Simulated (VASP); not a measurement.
These are LDA (Ceperley-Alder, Perdew-Zunger), VASP's LDA PAW potentials (set 64) (plane waves; VASP) values and carry that method's errors.

Input for VASP

**KPOINTS**
```
k-points along high-symmetry lines
10
Line-mode
Reciprocal
  0.000000   0.000000   0.000000 ! GAMMA
 -0.000000   0.500000   0.000000 ! M

 -0.000000   0.500000   0.000000 ! M
 -0.333333   0.666667   0.000000 ! K

 -0.333333   0.666667   0.000000 ! K
  0.000000   0.000000   0.000000 ! GAMMA

  0.000000   0.000000   0.000000 ! GAMMA
  0.000000   0.000000   0.500000 ! A

  0.000000   0.000000   0.500000 ! A
 -0.000000   0.500000   0.500000 ! L

 -0.000000   0.500000   0.500000 ! L
 -0.333333   0.666667   0.500000 ! H

 -0.333333   0.666667   0.500000 ! H
  0.000000   0.000000   0.500000 ! A

 -0.000000   0.500000   0.500000 ! L
 -0.000000   0.500000   0.000000 ! M

 -0.333333   0.666667   0.500000 ! H
 -0.333333   0.666667   0.000000 ! K
```

**INCAR**
```
SYSTEM = Zn
PREC = Accurate
ENCUT = 520
EDIFF = 1E-7
NELM = 100
ALGO = Normal
LREAL = .FALSE.
LASPH = .TRUE.
ISMEAR = 0
SIGMA = 0.05
LMAXMIX = 4
LWAVE = .FALSE.
LCHARG = .FALSE.
LORBIT = 11
ICHARG = 11
```

**POSCAR**
```
Zn
1
    1.3038626955    -2.2583568339    -0.0000000000
    1.3038626955     2.2583568339     0.0000000000
    0.0000000000     0.0000000000     4.5884432737
Zn
2
Direct
  0.3333330000   0.6666670000   0.2500000000
  0.6666670000   0.3333330000   0.7500000000
```

POTCAR, in this order: Zn (LDA.64 set). Program: vasp_std. Read from the step before: CHGCAR.

The run wrote:

File OSZICAR:
```
       N       E                     dE             d eps       ncg     rms          rms(c)
DAV:   1     0.963766865466E+02    0.96377E+02   -0.13100E+04  2928   0.250E+03
DAV:   2     0.821882042333E-01   -0.96294E+02   -0.94499E+02  2952   0.307E+02
DAV:   3    -0.267341443945E+01   -0.27556E+01   -0.27504E+01  3424   0.627E+01
DAV:   4    -0.268157249170E+01   -0.81581E-02   -0.81578E-02  3616   0.347E+00
DAV:   5    -0.268158460133E+01   -0.12110E-04   -0.12110E-04  3328   0.108E-01
DAV:   6    -0.268158464074E+01   -0.39410E-07   -0.39756E-07  3544   0.576E-03
   1 F= -.26815846E+01 E0= -.26812132E+01  d E =-.742911E-03
```

File OUTCAR:
```
 val. band max:        3.7286556887   @ k =  -0.3333   0.6667   0.2222

 cond. band min:       3.7694338792   @ k =  -0.3333   0.6667   0.1667



 k-point     1 :       0.0000    0.0000    0.0000
  band No.  band energies     occupation
      1      -7.5922      2.00000
      2      -5.3553      2.00000
      3      -4.4785      2.00000
      4      -4.2785      2.00000
      5      -4.2785      2.00000
      6      -4.1976      2.00000
      7      -4.1976      2.00000
      8      -3.8951      2.00000
      9      -3.8951      2.00000
     10      -3.5615      2.00000
     11      -3.5615      2.00000
     12      -0.1461      2.00000
     13       1.4782      2.00000
     14      20.4617      0.00000
     15      21.5038      0.00000
     16      21.5039      0.00000

 k-point     2 :       0.0000    0.0556    0.0000
  band No.  band energies     occupation
      1      -7.4969      2.00000
      2      -5.3138      2.00000
      3      -4.4730      2.00000
      4      -4.2843      2.00000
      5      -4.2539      2.00000
      6      -4.2084      2.00000
      7      -4.1747      2.00000
      8      -3.9165      2.00000
      9      -3.9064      2.00000
     10      -3.6296      2.00000
     11      -3.5587      2.00000
     12       0.0227      2.00000
     13       1.5256      2.00000
     14      19.7334      0.00000
     15      20.5642      0.00000
     16      20.5645      0.00000

 k-point     3 :       0.0000    0.1111    0.0000
  band No.  band energies     occupation
      1      -7.2145      2.00000
      2      -5.1999      2.00000
      3      -4.4692      2.00000
      4      -4.2915      2.00000
      5      -4.2276      2.00000
      6      -4.1824      2.00000
      7      -4.1084      2.00000
      8      -3.9948      2.00000
      9      -3.9375      2.00000
     10      -3.7793      2.00000
     11      -3.5521      2.00000
     12       0.4900      2.00000
     13       1.6741      2.00000
     14      17.0094      0.00000
...
```

The density is held fixed in this step and the k-points lie only on lines, which don't sample the whole Brillouin zone, so its total energy and stress have no physical meaning. The Fermi level behind the occupations comes from the same points, so it can differ from that of a full mesh.

Zn is a metal: the "val. band max" and "cond. band min" above are only the highest filled and lowest empty levels at the sampled points of the path, and the space between them is no band gap.

The crystal is Zn in the hcp structure. It was relaxed first, which changed the volume by -11 %.
